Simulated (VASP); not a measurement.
# LuSe (Immm) in VASP: a series of runs

LuSe is run at these levels: PBEsol; tasks: single point.

All numbers are computed with VASP 6.6.1; they aren't measurements. Logs are shortened: lines on timing, memory, paths and dates and some standing lists are left out, and cuts for length are marked.

### Step 1. The cell of the first run

Symmetry: Immm, No. 71, orthorhombic system. Conventional cell: a = 3.638 Å, b = 4.004 Å, c = 5.552 Å, α = 90.00°, β = 90.00°, γ = 90.00°. Lu (site symmetry mmm) has 6 Se at 2.70 to 2.78 Å and 2 Lu at 3.64 Å within 3.7 Å. Se (site symmetry mmm) has 6 Lu at 2.70 to 2.78 Å and 2 Se at 3.64 Å within 3.7 Å.

### Step 2. Single point, PBEsol

File INCAR:

```
SYSTEM = LuSe
ALGO = Normal
EDIFF = 1E-6
ENCUT = 520
GGA = PS
ISIF = 2
ISMEAR = 0
LASPH = .True.
LCHARG = .False.
LREAL = .False.
LWAVE = .False.
NBANDS = 22
NELM = 80
PREC = Accurate
SIGMA = 0.15
```

File KPOINTS:

```
k-points
0
Gamma
  14 14 14
  0 0 0
```

File POSCAR:

```
LuSe
1.0
   -0.1294899756      2.7016633059      2.7757765395
    2.7016633059     -0.1294899756      2.7757765395
    2.5721733303      2.5721733303      0.0000000000
Lu Se
1 1
Direct
    0.5000000000      0.5000000000      0.5000000000
    0.0000000000      0.0000000000      0.0000000000
```

Potentials or basis: VASP PAW PBE potentials, release 64 (Lu, Se).

Started as:

```console
$ cat potpaw_PBE.64/Lu/POTCAR potpaw_PBE.64/Se/POTCAR > POTCAR
$ mpirun -np 1 vasp_std > vasp.out
```

OUTCAR:

```text
SYSTEM = LuSe
   EDIFF = 1E-6
   ENCUT = 520
   GGA = PS
   ISIF = 2
   ISMEAR = 0
   LASPH = .True.
   LREAL = .False.
   NELM = 80
   PREC = Accurate

 ion  position               nearest neighbor table
   1  0.500  0.500  0.500-   2 2.70   2 2.70   2 2.70   2 2.70   2 2.78   2 2.78
   2  0.000  0.000  0.000-   1 2.70   1 2.70   1 2.70   1 2.70   1 2.78   1 2.78

  LATTYP: Found a body centered orthorhombic cell.
 ALAT       =     3.6376024085
 B/A-ratio  =     1.1006852641
 C/A-ratio  =     1.5261571925

  Lattice vectors:

 A1 = (   0.1294899756,  -2.7016633059,  -2.7757765395)
 A2 = (  -0.1294899756,   2.7016633059,  -2.7757765395)
 A3 = (   2.7016633059,  -0.1294899756,   2.7757765395)

Analysis of symmetry for initial positions (statically):
=====================================================================
 Subroutine PRICEL returns:
 Original cell was already a primitive cell.

 Routine SETGRP: Setting up the symmetry group for a
 body centered orthorhombic supercell.

 Subroutine GETGRP returns: Found  8 space group operations
 (whereof  8 operations were pure point group operations)
 out of a pool of  8 trial point group operations.

The static configuration has the point symmetry D_2h.

Analysis of symmetry for dynamics (positions and initial velocities):
=====================================================================
 Subroutine PRICEL returns:
 Original cell was already a primitive cell.

 Routine SETGRP: Setting up the symmetry group for a
 body centered orthorhombic supercell.

 Subroutine GETGRP returns: Found  8 space group operations
 (whereof  8 operations were pure point group operations)
 out of a pool of  8 trial point group operations.

The dynamic configuration has the point symmetry D_2h.

 Subroutine INISYM returns: Found  8 space group operations
 (whereof  8 operations are pure point group operations),
 and found     1 'primitive' translations

----------------------------------------------------------------------------------------

                                     Primitive cell

  volume of cell :      40.4276

  direct lattice vectors                    reciprocal lattice vectors
    -0.129489976  2.701663306  2.775776539    -0.176606475  0.176606475  0.180129774
     2.701663306 -0.129489976  2.775776539     0.176606475 -0.176606475  0.180129774
     2.572173330  2.572173330  0.000000000     0.194388144  0.194388144 -0.180129774

  length of vectors
     3.875653193  3.875653193  3.637602408     0.307939002  0.307939002  0.328664322

  position of ions in fractional coordinates (direct lattice)
     0.500000000  0.500000000  0.500000000
     0.000000000  0.000000000  0.000000000

  ion indices of the primitive-cell ions
   primitive index   ion index
                 1           1
                 2           2

----------------------------------------------------------------------------------------

 KPOINTS: k-points

Automatic generation of k-mesh.
 Grid dimensions read from file:
 generate k-points for:   14   14   14

 Generating k-lattice:

  Cartesian coordinates                     Fractional coordinates (reciprocal lattice)
    -0.012614748  0.012614748  0.012866412     0.071428571  0.000000000  0.000000000
     0.012614748 -0.012614748  0.012866412     0.000000000  0.071428571  0.000000000
     0.013884867  0.013884867 -0.012866412    -0.000000000 -0.000000000  0.071428571

  Length of vectors
     0.021995643  0.021995643  0.023476023

  Shift w.r.t. Gamma in fractional coordinates (k-lattice)
     0.000000000  0.000000000  0.000000000

 Subroutine IBZKPT returns following result:
 ===========================================

 Found    428 irreducible k-points:

 Following reciprocal coordinates:
            Coordinates               Weight
  0.000000  0.000000  0.000000      1.000000
  0.071429 -0.000000  0.000000      4.000000
  0.142857  0.000000  0.000000      4.000000
  0.214286 -0.000000  0.000000      4.000000
  0.285714  0.000000  0.000000      4.000000
  0.357143  0.000000  0.000000      4.000000
[... 16 lines left out ...]
  0.214286  0.142857  0.000000      4.000000
  0.285714  0.142857  0.000000      4.000000
 [... further k-points ...]
   k-points           NKPTS =    428   k-points in BZ     NKDIM =    428   number of bands    NBANDS=     22
   number of dos      NEDOS =    301   number of ions     NIONS =      2
   total plane-waves  NPLWV =  25200
   dimension x,y,z NGX =    30 NGY =   30 NGZ =   28
   dimension x,y,z NGXF=    60 NGYF=   60 NGZF=   56
   ions per type =               1   1
   NGX,Y,Z   is equivalent  to a cutoff of  12.87, 12.87, 12.80 a.u.
   NGXF,Y,Z  is equivalent  to a cutoff of  25.74, 25.74, 25.59 a.u.
 SYSTEM =  LuSe
   PREC   = accura    normal or accurate (medium, high low for compatibility)
   ISTART =      0    job   : 0-new  1-cont  2-samecut
   ICHARG =      2    charge: 1-file 2-atom 10-const
   ISPIN  =      1    spin polarized calculation?
   LNONCOLLINEAR =      F non collinear calculations
   LSORBIT =      F    spin-orbit coupling
   LASPH  =      T    aspherical Exc in radial PAW
   ENCUT  =  520.0 eV  38.22 Ry    6.18 a.u.   7.21  7.21  6.76*2*pi/ulx,y,z
   NELM   =     80;   NELMIN=  2; NELMDL= -5     # of ELM steps
   EDIFF  = 0.1E-05   stopping-criterion for ELM
   LREAL  =      F    real-space projection
   EDIFFG = 0.1E-04   stopping-criterion for IOM
   NSW    =      0    number of steps for IOM
   IBRION =     -1    ionic relax: 0-MD 1-quasi-New 2-CG
   NFREE  =      0    steps in history (QN), initial steepest desc. (CG)
   ISIF   =      2    stress and relaxation
   ISYM   =      2    0-nonsym 1-usesym 2-fastsym
   POTIM  = 0.5000    time-step for ionic-motion
   TEBEG  =    0.0;   TEEND  =   0.0 temperature during run
   PSTRESS=    0.0 pullay stress
   NELECT =      31.0000    total number of electrons
   NUPDOWN=      -1.0000    fix difference up-down
   EMIN   =  10.00;   EMAX   =-10.00  energy-range for DOS
   EFERMI =   0.00;   METHOD = LEGACY
   ISMEAR =     0;   SIGMA  =   0.15  broadening in eV -4-tet -1-fermi 0-gaus
   EFERMI_NEDOS =   21; number of points for ismear=-14 and -15
   IALGO  =     38    algorithm
   IMIX   =      4    mixing-type and parameters
     AMIX     =   0.40;   BMIX     =  1.00
     AMIX_MAG =   1.60;   BMIX_MAG =  1.00
  volume/ion in A,a.u.               =      20.21       136.41
  Fermi-wavevector in a.u.,A,eV,Ry     =   1.498429  2.831619 30.548998  2.245288
  Thomas-Fermi vector in A             =   2.610189
   LORBIT       =      0    0 simple, 1 ext, 2 COOP (PROOUT), +10 PAW based schemes
   GGA     = PS    functional components
   LHFCALC =     F    Hartree Fock is set to
   AEXX    =    0.0000 exact exchange contribution
   IVDW    =     0    specifies the selected vdW correction
   LEPSILON=     F    determine dielectric tensor
   LRPA    =     F    only Hartree local field effects (RPA)
 non-spin polarized calculation
 Gauss-broadening in eV      SIGMA  =   0.15
  energy-cutoff  :      520.00
  volume of cell :       40.43
 maximum number of plane-waves:      1106
 NGX is ok and might be reduce to    30
   NGX = 15   NGY = 15   NGZ = 13

 number of electron      31.0000005 magnetization

 Free energy of the ion-electron system (eV)
  ---------------------------------------------------
  ext. energy  EPLUGINS =         0.00000000
  ---------------------------------------------------
  free energy    TOTEN  =       -11.95165462 eV

  energy without entropy =      -11.94214056  energy(sigma->0) =      -11.94689759

 E-fermi :   6.1520     XC(G=0): -11.6061

 val. band max:        6.1481153513   @ k =   0.0000   0.0000   0.2143
 cond. band min:       6.1587058374   @ k =  -0.3571  -0.3571   0.2857
 fundamental gap:      0.0105904860
 Fermi energy:         6.1519817348

 k-point     1 :       0.0000    0.0000    0.0000
  band No.  band energies     occupation
      1     -50.9252      2.00000
      2     -21.6489      2.00000
      3     -21.6081      2.00000
      4     -21.5606      2.00000
      5      -9.9353      2.00000
      6       0.0841      2.00000
[... 14 lines left out ...]
     21       7.4707      0.00000
     22      12.9021      0.00000

 k-point     2 :       0.0714   -0.0000    0.0000
  band No.  band energies     occupation
      1     -50.9249      2.00000
      2     -21.6579      2.00000
      3     -21.6123      2.00000
      4     -21.5614      2.00000
      5      -9.8742      2.00000
      6       0.0718      2.00000
[... 14 lines left out ...]
     21       7.7347      0.00000
     22      13.1096      0.00000

 k-point     3 :       0.1429    0.0000    0.0000
  band No.  band energies     occupation
      1     -50.9241      2.00000
      2     -21.6879      2.00000
      3     -21.6190      2.00000
      4     -21.5635      2.00000
      5      -9.6986      2.00000
      6       0.0113      2.00000
[... 14 lines left out ...]
     21       8.5267      0.00000
     22      13.6668      0.00000

 k-point     4 :       0.2143   -0.0000    0.0000
  band No.  band energies     occupation
      1     -50.9228      2.00000
      2     -21.7355      2.00000
      3     -21.6238      2.00000
      4     -21.5666      2.00000
      5      -9.4311      2.00000
      6      -0.1804      2.00000
[... 14 lines left out ...]
     21       9.6000      0.00000
     22      14.1284      0.00000

 k-point     5 :       0.2857    0.0000    0.0000
  band No.  band energies     occupation
      1     -50.9215      2.00000
      2     -21.7890      2.00000
      3     -21.6273      2.00000
      4     -21.5700      2.00000
      5      -9.1101      2.00000
      6      -0.6736      2.00000
[... 14 lines left out ...]
     21      10.4389      0.00000
     22      13.7987      0.00000

 k-point     6 :       0.3571    0.0000    0.0000
  band No.  band energies     occupation
      1     -50.9203      2.00000
      2     -21.8368      2.00000
      3     -21.6301      2.00000
      4     -21.5731      2.00000
      5      -8.7921      2.00000
      6      -1.2910      2.00000
[... 14 lines left out ...]
     21      11.5324      0.00000
     22      13.8102      0.00000

 k-point     7 :       0.4286   -0.0000    0.0000
  band No.  band energies     occupation
      1     -50.9194      2.00000
      2     -21.8695      2.00000
      3     -21.6318      2.00000
      4     -21.5752      2.00000
      5      -8.5506      2.00000
      6      -1.7468      2.00000
[... 324 lines left out ...]
      6      -0.0539      2.00000
[... 14 lines left out ...]
     21       9.3683      0.00000
     22      13.9723      0.00000

 k-point    21 :      -0.0714    0.0714    0.0000
  band No.  band energies     occupation
      1     -50.9245      2.00000
      2     -21.6763      2.00000
      3     -21.6164      2.00000
      4     -21.5607      2.00000
      5      -9.7718      2.00000
      6       0.0394      2.00000
[... 14 lines left out ...]
     21       8.3931      0.00000
     22      13.3971      0.00000

 k-point    22 :       0.1429    0.1429    0.0000
  band No.  band energies     occupation
      1     -50.9235      2.00000
      2     -21.6647      2.00000
      3     -21.6515      2.00000
      4     -21.5724      2.00000
      5      -9.6586      2.00000
      6       0.0206      2.00000
[... 14 lines left out ...]
     21       9.6559      0.00000
     22      14.0741      0.00000

 k-point    23 :       0.2143    0.1429    0.0000
  band No.  band energies     occupation
      1     -50.9225      2.00000
      2     -21.6994      2.00000
      3     -21.6522      2.00000
      4     -21.5779      2.00000
      5      -9.4920      2.00000
      6      -0.0908      2.00000
[... 14 lines left out ...]
     21      10.7765      0.00000
     22      14.5592      0.00000

 k-point    24 :       0.2857    0.1429    0.0000
  band No.  band energies     occupation
      1     -50.9213      2.00000
      2     -21.7488      2.00000
      3     -21.6503      2.00000
      4     -21.5826      2.00000
      5      -9.2550      2.00000
      6      -0.3736      2.00000
[... 14 lines left out ...]
     21      11.7028      0.00000
     22      13.9110      0.00000

 [... further k-points ...]

------------------------ aborting loop because EDIFF is reached ----------------------------------------

  FORCE on cell =-STRESS in cart. coord.  units (eV):
  Direction    XX          YY          ZZ          XY          YZ          ZX
  --------------------------------------------------------------------------------------
  -------------------------------------------------------------------------------------
  Total        2.3712812      2.3712812      0.3580807      0.3940665      0.0000000      0.0000000
  in kB       93.9756922     93.9756922     14.1910118     15.6171556      0.0000000      0.0000000
  external PRESSURE =      67.3807987 kB  Pullay stress =       0.0000000 kB

 VOLUME and BASIS-vectors are now :
 -----------------------------------------------------------------------------
  energy-cutoff  :      520.00
  volume of cell :       40.43
      direct lattice vectors                 reciprocal lattice vectors
    -0.129489976  2.701663306  2.775776539    -0.176606475  0.176606475  0.180129774
     2.701663306 -0.129489976  2.775776539     0.176606475 -0.176606475  0.180129774
     2.572173330  2.572173330  0.000000000     0.194388144  0.194388144 -0.180129774

 POSITION                                       TOTAL-FORCE (eV/Angst)
 -----------------------------------------------------------------------------------
      2.57217      2.57217      2.77578        -0.000000      0.000000      0.000000
      0.00000      0.00000      0.00000         0.000000     -0.000000      0.000000
 -----------------------------------------------------------------------------------
    total drift:                                0.000000     -0.000000      0.000000

  FREE ENERGIE OF THE ION-ELECTRON SYSTEM (eV)
  ---------------------------------------------------
  free  energy   TOTEN  =       -11.9516546189 eV

  energy  without entropy=      -11.9421405616  energy(sigma->0) =      -11.94689759
```

Wall time 2.7 min (1 thread of Intel Xeon 6975P-C (Granite Rapids), shared host); peak memory 0.51 GiB.

Results:

| Item | Value |
| --- | --- |
| Free energy | -11.9517 eV |
| Pressure | 6.7 GPa |
| Band gap on the k mesh | zero (an odd number of electrons rules out a gap without spin polarisation) |

Stress tensor (GPa, compression positive):
```
9.40 1.56 0.00
1.56 9.40 0.00
0.00 0.00 1.42
```

Caveat: the stress differs along the axes, from 1 to 9 GPa; the PAW data sets were made with another functional, which shifts forces and pressure a little; spin-orbit coupling is left out, which moves the levels of the heavy elements.

[end of part 1 of 2]

The gap in the log of VASP goes by the Fermi energy; the results here count the filled bands.